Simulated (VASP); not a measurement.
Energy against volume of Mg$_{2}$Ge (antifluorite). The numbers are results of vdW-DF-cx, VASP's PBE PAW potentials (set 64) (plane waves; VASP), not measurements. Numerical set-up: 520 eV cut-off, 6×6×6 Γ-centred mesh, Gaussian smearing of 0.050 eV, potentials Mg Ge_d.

```csv
V (Å³/atom),E (eV/atom)
20.952,-0.84395
21.600,-0.84720
22.248,-0.84406
22.896,-0.83545
```

Q: Fit these four points and predict the energy of the run at 20.304 Å³/atom.

A: A cubic in V^(−2/3), the third-order Birch-Murnaghan form, passes through the four points with V0 = 21.59 Å³/atom and B0 = 53 GPa, and gives -0.8332 eV/atom there. The run gave -0.8333 eV/atom, -0.0 meV/atom from the fit; all five points give B0 = 53 GPa.

The compound is Mg2Ge in the antifluorite structure. It was relaxed first.
